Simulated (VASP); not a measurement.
# LiMg in VASP: further runs

Runs on LiMg. Level: r2SCAN. Tasks: single point, relaxation of cell and atoms.

Program: VASP 6.6.1. These are calculated values, not measurements. Logs are shortened: lines on timing, memory, paths and dates and some standing lists are left out, and cuts for length are marked.

**1. The cell of the first run**

It takes space group P4/mmm (No. 123, tetragonal). The conventional cell has a = 3.436 Å, b = 3.436 Å, c = 3.415 Å, α = 90.00°, β = 90.00°, γ = 90.00°. Li (site symmetry 4/mmm) has 8 Mg at 2.97 Å and 6 Li at 3.42 to 3.44 Å within 3.9 Å. Within 3.9 Å of Mg (site symmetry 4/mmm) lie 8 Li at 2.97 Å and 6 Mg at 3.42 to 3.44 Å.

**2. Single point, r2SCAN**

Contents of POSCAR:

```
LiMg
1.0
    3.4362058499      0.0000000000      0.0000000000
    0.0000000000      3.4362058499      0.0000000000
    0.0000000000      0.0000000000      3.4154673088
Li Mg
1 1
Direct
    0.0000000000      0.0000000000      0.0000000000
    0.5000000000      0.5000000000      0.5000000000
```

Contents of INCAR.step1:

```
ALGO = Normal ; EDIFF = 1E-4
ENCUT = 520 ; GGA = PE
ISMEAR = -1 ; LASPH = True
LCHARG = False ; LREAL = False
LWAVE = True ; NBANDS = 10
NELM = 100 ; PREC = Accurate
SIGMA = 0.05
```

Contents of INCAR.step2:

```
ALGO = Normal ; EDIFF = 1E-7
ENCUT = 520 ; ISIF = 2
ISMEAR = -1 ; ISTART = 1
LASPH = True ; LCHARG = False
LMIXTAU = True ; LREAL = False
LWAVE = False ; METAGGA = R2SCAN
NBANDS = 10 ; NELM = 100
PREC = Accurate ; SIGMA = 0.05
```

Contents of KPOINTS:

```
k-points
0
Gamma
  13 13 10
```

Potentials or basis: VASP PAW PBE potentials, release 64 (Li_sv, Mg).

Command:

```
cat potpaw_PBE.64/Li_sv/POTCAR potpaw_PBE.64/Mg/POTCAR > POTCAR
cp INCAR.step1 INCAR
mpirun -np 1 vasp_std > vasp.out
cp INCAR.step2 INCAR
mpirun -np 1 vasp_std > vasp.out
```

OUTCAR:

```text
EDIFF = 1E-7
   ENCUT = 520
   ISIF = 2
   ISMEAR = -1
   ISTART = 1
   LASPH = True
   LREAL = False
   METAGGA = R2SCAN
   NELM = 100
   PREC = Accurate

 ion  position               nearest neighbor table
   1  0.000  0.000  0.000-   2 2.97   2 2.97   2 2.97   2 2.97   2 2.97   2 2.97   2 2.97   2 2.97

   2  0.500  0.500  0.500-   1 2.97   1 2.97   1 2.97   1 2.97   1 2.97   1 2.97   1 2.97   1 2.97

  LATTYP: Found a simple tetragonal cell.
 ALAT       =     3.4362058499
 C/A-ratio  =     0.9939646977

  Lattice vectors:

 A1 = (   3.4362058499,   0.0000000000,   0.0000000000)
 A2 = (   0.0000000000,   3.4362058499,   0.0000000000)
 A3 = (   0.0000000000,   0.0000000000,   3.4154673088)

Analysis of symmetry for initial positions (statically):
=====================================================================
 Subroutine PRICEL returns:
 Original cell was already a primitive cell.

 Routine SETGRP: Setting up the symmetry group for a
 simple tetragonal supercell.

 Subroutine GETGRP returns: Found 16 space group operations
 (whereof 16 operations were pure point group operations)
 out of a pool of 16 trial point group operations.

The static configuration has the point symmetry D_4h.

Analysis of symmetry for dynamics (positions and initial velocities):
=====================================================================
 Subroutine PRICEL returns:
 Original cell was already a primitive cell.

 Routine SETGRP: Setting up the symmetry group for a
 simple tetragonal supercell.

 Subroutine GETGRP returns: Found 16 space group operations
 (whereof 16 operations were pure point group operations)
 out of a pool of 16 trial point group operations.

The dynamic configuration has the point symmetry D_4h.

 Subroutine INISYM returns: Found 16 space group operations
 (whereof 16 operations are pure point group operations),
 and found     1 'primitive' translations

----------------------------------------------------------------------------------------

                                     Primitive cell

  volume of cell :      40.3282

  direct lattice vectors                    reciprocal lattice vectors
     3.436205850  0.000000000  0.000000000     0.291018654  0.000000000  0.000000000
     0.000000000  3.436205850  0.000000000     0.000000000  0.291018654  0.000000000
     0.000000000  0.000000000  3.415467309     0.000000000  0.000000000  0.292785704

  length of vectors
     3.436205850  3.436205850  3.415467309     0.291018654  0.291018654  0.292785704

  position of ions in fractional coordinates (direct lattice)
     0.000000000  0.000000000  0.000000000
     0.500000000  0.500000000  0.500000000

  ion indices of the primitive-cell ions
   primitive index   ion index
                 1           1
                 2           2

----------------------------------------------------------------------------------------

 KPOINTS: k-points

Automatic generation of k-mesh.
 Grid dimensions read from file:
 generate k-points for:   13   13   10

 Generating k-lattice:

  Cartesian coordinates                     Fractional coordinates (reciprocal lattice)
     0.022386050  0.000000000  0.000000000     0.076923077  0.000000000  0.000000000
     0.000000000  0.022386050  0.000000000     0.000000000  0.076923077  0.000000000
     0.000000000  0.000000000  0.029278570     0.000000000  0.000000000  0.100000000

  Length of vectors
     0.022386050  0.022386050  0.029278570

  Shift w.r.t. Gamma in fractional coordinates (k-lattice)
     0.000000000  0.000000000  0.000000000

 Subroutine IBZKPT returns following result:
 ===========================================

 Found    168 irreducible k-points:

 Following reciprocal coordinates:
            Coordinates               Weight
  0.000000  0.000000  0.000000      1.000000
  0.076923  0.000000  0.000000      4.000000
  0.153846  0.000000  0.000000      4.000000
  0.230769  0.000000  0.000000      4.000000
  0.307692  0.000000  0.000000      4.000000
  0.384615  0.000000  0.000000      4.000000
[... 16 lines left out ...]
  0.307692  0.307692  0.000000      4.000000
  0.384615  0.307692  0.000000      8.000000
 [... further k-points ...]
   k-points           NKPTS =    168   k-points in BZ     NKDIM =    168   number of bands    NBANDS=     10
   number of dos      NEDOS =    301   number of ions     NIONS =      2
   total plane-waves  NPLWV =  21952
   dimension x,y,z NGX =    28 NGY =   28 NGZ =   28
   dimension x,y,z NGXF=    56 NGYF=   56 NGZF=   56
   ions per type =               1   1
   NGX,Y,Z   is equivalent  to a cutoff of  13.55, 13.55, 13.63 a.u.
   NGXF,Y,Z  is equivalent  to a cutoff of  27.09, 27.09, 27.26 a.u.
 SYSTEM =  unknown system
   PREC   = accura    normal or accurate (medium, high low for compatibility)
   ISTART =      1    job   : 0-new  1-cont  2-samecut
   ICHARG =      0    charge: 1-file 2-atom 10-const
   ISPIN  =      1    spin polarized calculation?
   LNONCOLLINEAR =      F non collinear calculations
   LSORBIT =      F    spin-orbit coupling
   LASPH  =      T    aspherical Exc in radial PAW
   ENCUT  =  520.0 eV  38.22 Ry    6.18 a.u.   6.39  6.39  6.35*2*pi/ulx,y,z
   NELM   =    100;   NELMIN=  2; NELMDL=  0     # of ELM steps
   EDIFF  = 0.1E-06   stopping-criterion for ELM
   LREAL  =      F    real-space projection
   EDIFFG = 0.1E-05   stopping-criterion for IOM
   NSW    =      0    number of steps for IOM
   IBRION =     -1    ionic relax: 0-MD 1-quasi-New 2-CG
   NFREE  =      0    steps in history (QN), initial steepest desc. (CG)
   ISIF   =      2    stress and relaxation
   ISYM   =      2    0-nonsym 1-usesym 2-fastsym
   POTIM  = 0.5000    time-step for ionic-motion
   TEBEG  =    0.0;   TEEND  =   0.0 temperature during run
   PSTRESS=    0.0 pullay stress
   NELECT =       5.0000    total number of electrons
   NUPDOWN=      -1.0000    fix difference up-down
   EMIN   =  10.00;   EMAX   =-10.00  energy-range for DOS
   EFERMI =   0.00;   METHOD = LEGACY
   ISMEAR =    -1;   SIGMA  =   0.05  broadening in eV -4-tet -1-fermi 0-gaus
   EFERMI_NEDOS =   21; number of points for ismear=-14 and -15
   IALGO  =     38    algorithm
   IMIX   =      4    mixing-type and parameters
     AMIX     =   0.40;   BMIX     =  1.00
     AMIX_MAG =   1.60;   BMIX_MAG =  1.00
  volume/ion in A,a.u.               =      20.16       136.07
  Fermi-wavevector in a.u.,A,eV,Ry     =   0.816323  1.542627  9.066693  0.666383
  Thomas-Fermi vector in A             =   1.926570
   LORBIT       =      0    0 simple, 1 ext, 2 COOP (PROOUT), +10 PAW based schemes
   METAGGA = R2SCAN    functional components
   LHFCALC =     F    Hartree Fock is set to
   AEXX    =    0.0000 exact exchange contribution
   IVDW    =     0    specifies the selected vdW correction
   LEPSILON=     F    determine dielectric tensor
   LRPA    =     F    only Hartree local field effects (RPA)
 non-spin polarized calculation
  energy-cutoff  :      520.00
  volume of cell :       40.33
 maximum number of plane-waves:      1108
 NGX is ok and might be reduce to    28
   NGX = 13   NGY = 13   NGZ = 13

 number of electron       4.9999999 magnetization

 Free energy of the ion-electron system (eV)
  ---------------------------------------------------
  ext. energy  EPLUGINS =         0.00000000
  ---------------------------------------------------
  free energy    TOTEN  =        -6.65501822 eV

  energy without entropy =       -6.65012918  energy(sigma->0) =       -6.65257370

 E-fermi :   1.7960     XC(G=0):  -8.5592

 val. band max:        1.7803962470   @ k =   0.4615   0.2308   0.5000
 cond. band min:       1.8077721711   @ k =   0.3077   0.0769   0.0000
 fundamental gap:      0.0273759241
 Fermi energy:         1.7959537696

 k-point     1 :       0.0000    0.0000    0.0000
  band No.  band energies     occupation
      1     -45.8086      2.00000
      2      -4.1464      2.00000
      3       7.2493      0.00000
      4       7.2493      0.00000
      5       7.4075      0.00000
      6       7.9485      0.00000
      7       8.0232      0.00000
      8      14.5731      0.00000
      9      19.1749      0.00000
     10      19.2190      0.00000

 k-point     2 :       0.0769    0.0000    0.0000
  band No.  band energies     occupation
      1     -45.8086      2.00000
      2      -4.0755      2.00000
      3       5.9571      0.00000
      4       7.3217      0.00000
      5       7.4799      0.00000
      6       8.0817      0.00000
      7       9.2920      0.00000
      8      14.6640      0.00000
      9      17.7233      0.00000
     10      17.8573      0.00000

 k-point     3 :       0.1538    0.0000    0.0000
  band No.  band energies     occupation
      1     -45.8083      2.00000
      2      -3.8636      2.00000
      3       4.4484      0.00000
      4       7.5390      0.00000
      5       7.6970      0.00000
      6       8.3145      0.00000
      7      10.8390      0.00000
      8      14.9678      0.00000
      9      16.1627      0.00000
     10      16.3086      0.00000

 k-point     4 :       0.2308    0.0000    0.0000
  band No.  band energies     occupation
      1     -45.8079      2.00000
      2      -3.5132      2.00000
      3       3.0375      0.00000
      4       7.9001      0.00000
      5       8.0574      0.00000
      6       8.6985      0.00000
      7      12.1188      0.00000
      8      14.6743      0.00000
      9      14.8256      0.00000
     10      15.4792      0.00000
[... 222 lines left out ...]
 k-point    22 :       0.4615    0.2308    0.0000
  band No.  band energies     occupation
      1     -45.8061      2.00000
      2      -1.1536      2.00000
      3       0.2568      2.00000
      4       5.8885      0.00000
      5       6.9388      0.00000
      6      10.5296      0.00000
      7      11.9358      0.00000
      8      12.7309      0.00000
      9      14.5867      0.00000
     10      17.2709      0.00000

 k-point    23 :       0.3077    0.3077    0.0000
  band No.  band energies     occupation
      1     -45.8062      2.00000
      2      -1.8939      2.00000
      3       2.0782      0.00705
      4       3.9219      0.00000
      5       7.8511      0.00000
      6       9.7256      0.00000
      7      12.3098      0.00000
      8      14.3991      0.00000
      9      14.8904      0.00000
     10      15.3138      0.00000

 k-point    24 :       0.3846    0.3077    0.0000
  band No.  band energies     occupation
      1     -45.8058      2.00000
      2      -1.2820      2.00000
      3       1.4133      1.99905
      4       4.0385      0.00000
      5       6.6934      0.00000
      6      10.3647      0.00000
      7      12.8342      0.00000
      8      13.3957      0.00000
      9      15.0058      0.00000
     10      15.3227      0.00000

 [... further k-points ...]

------------------------ aborting loop because EDIFF is reached ----------------------------------------

  FORCE on cell =-STRESS in cart. coord.  units (eV):
  Direction    XX          YY          ZZ          XY          YZ          ZX
  --------------------------------------------------------------------------------------
  -------------------------------------------------------------------------------------
  Total       -0.0560331     -0.0560331     -0.0660394      0.0000000      0.0000000      0.0000000
  in kB       -2.2261088     -2.2261088     -2.6236466      0.0000000      0.0000000      0.0000000
  external PRESSURE =      -2.3586214 kB  Pullay stress =       0.0000000 kB

 VOLUME and BASIS-vectors are now :
 -----------------------------------------------------------------------------
  energy-cutoff  :      520.00
  volume of cell :       40.33
      direct lattice vectors                 reciprocal lattice vectors
     3.436205850  0.000000000  0.000000000     0.291018654  0.000000000  0.000000000
     0.000000000  3.436205850  0.000000000     0.000000000  0.291018654  0.000000000
     0.000000000  0.000000000  3.415467309     0.000000000  0.000000000  0.292785704

 POSITION                                       TOTAL-FORCE (eV/Angst)
 -----------------------------------------------------------------------------------
      0.00000      0.00000      0.00000         0.000000      0.000000      0.000000
      1.71810      1.71810      1.70773         0.000000      0.000000      0.000000
 -----------------------------------------------------------------------------------
    total drift:                               -0.000000     -0.000000     -0.000000

  FREE ENERGIE OF THE ION-ELECTRON SYSTEM (eV)
  ---------------------------------------------------
  free  energy   TOTEN  =        -6.6550182195 eV

  energy  without entropy=       -6.6501291845  energy(sigma->0) =       -6.65257370
```

Run time: 5 min. Hardware: 1 thread of AMD EPYC 7R43 (Zen 3), shared host; peak memory 0.18 GiB.

What came out:

- Free energy: -6.6550 eV
- Band gap on the k mesh: zero (an odd number of electrons rules out a gap without spin polarisation)

Caveat: the cutoff is under 1.25 times the usual one of these potentials, so pressure, stress and relaxed cells hold a basis-set (Pulay) error; the PAW data sets were made with another functional, which shifts forces and pressure a little.

**3. Relaxation of cell and atoms, r2SCAN**

This run uses another cell than the first one, of 18.80 Å³/atom.

Contents of POSCAR:

```
LiMg
1.0
    3.3500000000      0.0000000000      0.0000000000
    0.0000000000      3.3500000000      0.0000000000
    0.0000000000      0.0000000000      3.3500000000
Li Mg
1 1
Direct
    0.0000000000      0.0000000000      0.0000000000
    0.5000000000      0.5000000000      0.5000000000
```

Contents of INCAR.step1:

```
SYSTEM = LiMg
ALGO = Normal
EDIFF = 1E-4
ENCUT = 600
GGA = PE
ISMEAR = -1
LASPH = .True.
LCHARG = .False.
LREAL = .False.
LWAVE = .True.
NELM = 80
PREC = Accurate
SIGMA = 0.05
```

Contents of INCAR.step2:

```
SYSTEM = LiMg
ALGO = Normal
EDIFF = 1E-7
EDIFFG = -0.03
ENCUT = 600
IBRION = 2
ISIF = 3
ISMEAR = -1
ISTART = 1
LASPH = .True.
LCHARG = .False.
LMIXTAU = .True.
LREAL = .False.
LWAVE = .False.
METAGGA = R2SCAN
NELM = 80
NSW = 80
PREC = Accurate
SIGMA = 0.05
```

Contents of KPOINTS:

```
k-points
0
Gamma
  12 12 12
  0 0 0
```

Potentials or basis: VASP PAW PBE potentials, release 64 (Li_sv, Mg).

Command:

```
cat potpaw_PBE.64/Li_sv/POTCAR potpaw_PBE.64/Mg/POTCAR > POTCAR
cp INCAR.step1 INCAR
mpirun -np 1 vasp_std > vasp.out
cp INCAR.step2 INCAR
mpirun -np 1 vasp_std > vasp.out
```

Run time: 6.3 min. Hardware: 1 thread of AMD EPYC 7R43 (Zen 3), shared host; peak memory 0.16 GiB.

The run converged. Its results:

* Free energy: -6.6480 eV
* Relaxed volume: 20.00 Å³/atom
* Relaxed cell: a = 3.420 Å, b = 3.420 Å, c = 3.420 Å, α = 90.00°, β = 90.00°, γ = 90.00°
* Space group after relaxing (to 0.1 Å): Pm-3m (No. 221)
* Energy gained by relaxing: 6.6 meV/atom
* Ionic steps: 5
* Pressure after relaxing: 0.0 GPa
* Band gap on the k mesh: zero (an odd number of electrons rules out a gap without spin polarisation)

The path:
```tsv
step	energy change (eV)	largest force (eV/Å)	pressure (GPa)	volume (Å³)
1	0.0000	0.0000	1.79	37.60
2	-0.0098	0.0000	0.80	38.75
3	-0.0122	0.0000	0.34	39.35
4	-0.0129	0.0000	-0.29	40.58
5	-0.0131	0.0000	0.01	40.00
```

Final structure:
```
Li Mg
1.0
     3.42001    0.00000    0.00000
     0.00000    3.42001    0.00000
     0.00000    0.00000    3.42001
Li Mg
1 1
Direct
  0.00000 0.00000 0.00000
  0.50000 0.50000 0.50000
```

Levels at points of the mesh, in eV from the Fermi level:
```
           k point  band 1  band 2  band 3  band 4  band 5  band 6
(0.00, 0.00, 0.00)  -47.57   -5.94    5.56    5.56    5.56    6.23
(0.50, 0.00, 0.00)  -47.56   -3.49   -2.17    8.18    8.18    8.84
(0.50, 0.50, 0.00)  -47.56   -0.63   -0.63    0.52    2.31   11.04
(0.50, 0.50, 0.50)  -47.56    2.48    2.48    2.48    2.79    2.79
```

Caveat: the cutoff is under 1.25 times the usual one of these potentials, so pressure, stress and relaxed cells hold a basis-set (Pulay) error; the PAW data sets were made with another functional, which shifts forces and pressure a little.

(Part 1 of 2 ends here.)
